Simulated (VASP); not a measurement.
A convergence study with VASP on PbTiO3 (space group P4mm): a few settings are varied, all else stays as given below, so the limit is that of these other settings.

```xyz
5
Lattice="3.8883 0.0000 0.0000 0.0000 3.8883 0.0000 0.0000 0.0000 4.1376" Properties=species:S:1:pos:R:3 pbc="T T T"
Ti     1.9441     1.9441     2.2760
Pb     0.0000     0.0000     0.0000
O      1.9441     1.9441     0.4634
O      0.0000     1.9441     2.5322
O      1.9441     0.0000     2.5322
```

Method: PBE GGA, VASP's PBE PAW potentials (set 64) (plane waves; VASP 6.6.1). The last row used: 400 eV cut-off, 12×12×12 Γ-centred mesh shifted by (0.5, 0.5, 0.5), Fermi-Dirac smearing of 0.020 eV, potentials Ti_sv Pb_d O.

```json
[
 {"setting": "2×2×2 mesh", "E (eV/atom)": "-7.5617", "pressure (GPa)": "1.80", "largest force (eV/Å)": "0.621", "irreducible k-points": "1"},
 {"setting": "3×3×3 mesh", "E (eV/atom)": "…", "pressure (GPa)": "…", "largest force (eV/Å)": "…", "irreducible k-points": "6"},
 {"setting": "4×4×4 mesh", "E (eV/atom)": "-7.5659", "pressure (GPa)": "1.13", "largest force (eV/Å)": "0.731", "irreducible k-points": "6"},
 {"setting": "5×5×4 mesh", "E (eV/atom)": "…", "pressure (GPa)": "1.19", "largest force (eV/Å)": "…", "irreducible k-points": "12"},
 {"setting": "5×5×5 mesh", "E (eV/atom)": "-7.5658", "pressure (GPa)": "1.19", "largest force (eV/Å)": "0.749", "irreducible k-points": "18"},
 {"setting": "6×6×5 mesh", "E (eV/atom)": "-7.5658", "pressure (GPa)": "1.17", "largest force (eV/Å)": "0.745", "irreducible k-points": "18"},
 {"setting": "6×6×6 mesh", "E (eV/atom)": "-7.5657", "pressure (GPa)": "1.17", "largest force (eV/Å)": "0.747", "irreducible k-points": "18"},
 {"setting": "7×7×6 mesh", "E (eV/atom)": "-7.5656", "pressure (GPa)": "1.16", "largest force (eV/Å)": "0.746", "irreducible k-points": "30"},
 {"setting": "7×7×7 mesh", "E (eV/atom)": "-7.5656", "pressure (GPa)": "1.16", "largest force (eV/Å)": "0.746", "irreducible k-points": "40"},
 {"setting": "8×8×8 mesh", "E (eV/atom)": "-7.5659", "pressure (GPa)": "1.18", "largest force (eV/Å)": "0.746", "irreducible k-points": "40"},
 {"setting": "9×9×9 mesh", "E (eV/atom)": "-7.5659", "pressure (GPa)": "1.19", "largest force (eV/Å)": "0.747", "irreducible k-points": "75"},
 {"setting": "10×10×9 mesh", "E (eV/atom)": "-7.5657", "pressure (GPa)": "1.18", "largest force (eV/Å)": "0.747", "irreducible k-points": "75"},
 {"setting": "11×11×10 mesh", "E (eV/atom)": "-7.5657", "pressure (GPa)": "1.18", "largest force (eV/Å)": "0.747", "irreducible k-points": "105"},
 {"setting": "12×12×12 mesh", "E (eV/atom)": "-7.5658", "pressure (GPa)": "1.19", "largest force (eV/Å)": "0.747", "irreducible k-points": "126"}
]
```

Q: Some entries are withheld; supply them.

A: 
- 5×5×4 mesh, E (eV/atom): -7.5664
- 5×5×4 mesh, largest force (eV/Å): 0.741
- 3×3×3 mesh, E (eV/atom): -7.5681
- 3×3×3 mesh, pressure (GPa): 1.06
- 3×3×3 mesh, largest force (eV/Å): 0.560

Left out are rungs that failed or repeat a setting and relaxations that didn't move; long series are thinned to 24 rows.

The structure is a typed PbTiO3 crystal (space group no. 99). The cell was not relaxed at this level, forces remain on its atoms.
